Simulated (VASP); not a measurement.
OSZICAR of a VASP run on Sn (diamond):

**OSZICAR**
```
       N       E                     dE             d eps       ncg     rms          rms(c)
DAV:   1     0.201097245701E+03    0.20110E+03   -0.14772E+04  1692   0.208E+03
DAV:   2     0.114487225777E+02   -0.18965E+03   -0.18750E+03  1692   0.427E+02
DAV:   3    -0.711913110222E+01   -0.18568E+02   -0.18437E+02  1952   0.144E+02
DAV:   4    -0.771062219484E+01   -0.59149E+00   -0.59052E+00  1886   0.278E+01
DAV:   5    -0.773422343997E+01   -0.23601E-01   -0.23600E-01  2278   0.514E+00    0.290E+00
DAV:   6    -0.770328789292E+01    0.30936E-01   -0.27354E-02  2004   0.235E+00    0.170E+00
DAV:   7    -0.768837649512E+01    0.14911E-01   -0.43326E-02  1802   0.243E+00    0.163E-01
DAV:   8    -0.768999708385E+01   -0.16206E-02   -0.50094E-03  1804   0.921E-01    0.581E-02
DAV:   9    -0.769043839183E+01   -0.44131E-03   -0.63793E-04  2116   0.160E-01    0.158E-02
DAV:  10    -0.769045372450E+01   -0.15333E-04   -0.38090E-05  1954   0.608E-02    0.570E-03
DAV:  11    -0.769045853638E+01   -0.48119E-05   -0.81514E-06  1374   0.182E-02    0.144E-03
DAV:  12    -0.769045867158E+01   -0.13520E-06   -0.20954E-07  1086   0.633E-03
   1 F= -.53935527E+01 E0= -.53933450E+01  d E =-.539355E+01
       N       E                     dE             d eps       ncg     rms          rms(c)
DAV:   1    -0.168309554298E+02   -0.91405E+01   -0.16877E+02  1892   0.188E+02    0.174E+01
DAV:   2    -0.886966041180E+01    0.79613E+01   -0.19333E+01  2022   0.860E+01    0.682E+00
DAV:   3    -0.751554708816E+01    0.13541E+01   -0.32962E+00  2184   0.301E+01    0.155E+00
DAV:   4    -0.741083564259E+01    0.10471E+00   -0.20738E-01  2094   0.373E+00    0.244E-01
DAV:   5    -0.741037379708E+01    0.46185E-03   -0.72021E-03  2392   0.120E+00    0.138E-01
DAV:   6    -0.741006132196E+01    0.31248E-03   -0.23266E-03  1804   0.577E-01    0.318E-02
DAV:   7    -0.741003691198E+01    0.24410E-04   -0.19160E-04  2156   0.211E-01    0.102E-02
DAV:   8    -0.741004693135E+01   -0.10019E-04   -0.56016E-05  1734   0.721E-02    0.713E-03
DAV:   9    -0.741004749576E+01   -0.56441E-06   -0.50550E-06  1912   0.336E-02
   2 F= -.54728060E+01 E0= -.54728225E+01  d E =-.792533E-01
       N       E                     dE             d eps       ncg     rms          rms(c)
DAV:   1    -0.876055353030E+01   -0.13505E+01   -0.27796E+01  1854   0.101E+02    0.573E+00
DAV:   2    -0.783202102762E+01    0.92853E+00   -0.15589E+00  2164   0.225E+01    0.264E+00
DAV:   3    -0.759796126120E+01    0.23406E+00   -0.75497E-01  2204   0.147E+01    0.368E-01
DAV:   4    -0.758711483523E+01    0.10846E-01   -0.42494E-02  2154   0.288E+00    0.125E-01
DAV:   5    -0.758604402184E+01    0.10708E-02   -0.21657E-03  2202   0.745E-01    0.455E-02
DAV:   6    -0.758589727925E+01    0.14674E-03   -0.30132E-04  1876   0.182E-01    0.128E-02
DAV:   7    -0.758589431354E+01    0.29657E-05   -0.21066E-05  2304   0.546E-02    0.448E-03
DAV:   8    -0.758589775910E+01   -0.34456E-05   -0.36818E-06  1364   0.124E-02    0.272E-03
DAV:   9    -0.758589773252E+01    0.26581E-07   -0.94487E-07   946   0.179E-02
   3 F= -.55229789E+01 E0= -.55230441E+01  d E =-.129426E+00
```

Question: Which electronic solver shows in the log?

Answer: It is blocked Davidson (ALGO = Normal, or the opening steps of other solvers). The INCAR had ALGO = Normal.

Question: Can the final energy be trusted as converged?

Answer: Self-consistency was reached. It stopped with EDIFF = 1E-6, NELM = 100, NSW = 40 and EDIFFG = -0.02 after 3 ionic steps (PBE GGA, plane waves, VASP's PBE PAW potentials (set 64)). Energy and stress use the plane-wave basis of the starting cell.

The compound is Sn in the diamond structure, grey tin, stable below 13 °C. This run relaxes it under an external pressure of 5 GPa. Symmetry was kept, so distortions that lower it aren't found.
